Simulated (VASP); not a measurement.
Method: LDA (Ceperley-Alder, Perdew-Zunger), VASP's LDA PAW potentials (set 64) (plane waves; VASP).

A VASP calculation is set up with these files.

**INCAR**
```
SYSTEM = ZrAl3
PREC = Accurate
ENCUT = 300
EDIFF = 1E-6
NELM = 100
ALGO = Normal
LREAL = .FALSE.
LASPH = .TRUE.
ISMEAR = -1
SIGMA = 0.1
LMAXMIX = 4
LWAVE = .FALSE.
LCHARG = .FALSE.
ISIF = 2
```

### POSCAR
```
ZrAl3
1.0
 -2.0434730000   2.0434730000   8.8210580000
  2.0434730000  -2.0434730000   8.8210580000
  2.0434730000   2.0434730000  -8.8210580000
Zr Al
2 6
Cartesian
  0.0000000000  -0.0000000000   2.0957069596
  0.0000000000  -0.0000000000  15.5464090404
  2.0434730000   0.0000000000   0.0000000000
  0.0000000000   2.0434730000   0.0000000000
  2.0434730000   0.0000000000   4.4105290000
  0.0000000000   2.0434730000   4.4105290000
  0.0000000000  -0.0000000000   6.6106772864
 -0.0000000000   0.0000000000  11.0314387136
```

### KPOINTS
```
Automatic
0
G
  7 7 7
```

POTCAR, in this order: Zr_sv Al (LDA.64 set). Program: vasp_std.

The resulting files:

**OSZICAR**
```
       N       E                     dE             d eps       ncg     rms          rms(c)
DAV:   1     0.165239216988E+03    0.16524E+03   -0.14685E+04  2256   0.943E+02
DAV:   2    -0.318003232591E+02   -0.19704E+03   -0.19357E+03  2518   0.255E+02
DAV:   3    -0.480403688482E+02   -0.16240E+02   -0.16101E+02  3708   0.529E+01
DAV:   4    -0.488464715257E+02   -0.80610E+00   -0.80375E+00  2790   0.121E+01
DAV:   5    -0.488700249401E+02   -0.23553E-01   -0.23543E-01  3344   0.190E+00    0.183E+01
DAV:   6    -0.476063314919E+02    0.12637E+01   -0.58090E+00  2538   0.108E+01    0.691E+00
DAV:   7    -0.474736999359E+02    0.13263E+00   -0.42146E-01  3144   0.281E+00    0.255E+00
DAV:   8    -0.474467359216E+02    0.26964E-01   -0.40418E-02  2738   0.939E-01    0.431E-01
DAV:   9    -0.474452826817E+02    0.14532E-02   -0.41178E-03  2892   0.324E-01    0.199E-01
DAV:  10    -0.474450326701E+02    0.25001E-03   -0.65756E-04  3024   0.166E-01    0.646E-02
DAV:  11    -0.474450268088E+02    0.58613E-05   -0.95813E-05  2772   0.401E-02    0.248E-02
DAV:  12    -0.474450224940E+02    0.43148E-05   -0.33954E-05  2692   0.340E-02    0.346E-03
DAV:  13    -0.474450223132E+02    0.18082E-06   -0.23839E-06  2014   0.841E-03
   1 F= -.47445022E+02 E0= -.47408232E+02  d E =-.735808E-01
```

OUTCAR:
```
------------------------ aborting loop because EDIFF is reached ----------------------------------------
  FORCE on cell =-STRESS in cart. coord.  units (eV):
  Direction    XX          YY          ZZ          XY          YZ          ZX
  --------------------------------------------------------------------------------------
  Total       -8.8216567     -8.8216567     -8.3310790      0.0000000     -0.0000000      0.0000000
  in kB      -95.9273086    -95.9273086    -90.5927323      0.0000000     -0.0000000      0.0000000
  external PRESSURE =     -94.1491165 kB  Pullay stress =       0.0000000 kB
  volume of cell :      147.34
      direct lattice vectors                 reciprocal lattice vectors
    -2.043473000  2.043473000  8.821058000     0.000000000  0.244681481  0.056682543
     2.043473000 -2.043473000  8.821058000     0.244681481  0.000000000  0.056682543
     2.043473000  2.043473000 -8.821058000     0.244681481  0.244681481  0.000000000
  FREE ENERGIE OF THE ION-ELECTRON SYSTEM (eV)
  ---------------------------------------------------
  free  energy   TOTEN  =       -47.4450223132 eV

  energy  without entropy=      -47.3714415147  energy(sigma->0) =      -47.40823191
```
(Selected blocks of OUTCAR.)

At this cut-off the stress carries a Pulay error, which pulls relaxed volumes low.

The structure comes from a computed database's ZrAl3 entry; how it stands against other phases isn't given here. The cell was not relaxed at this level. The k-mesh is coarse (spacing up to 0.31 per Å, 2π included), so the numbers may not be converged in it.
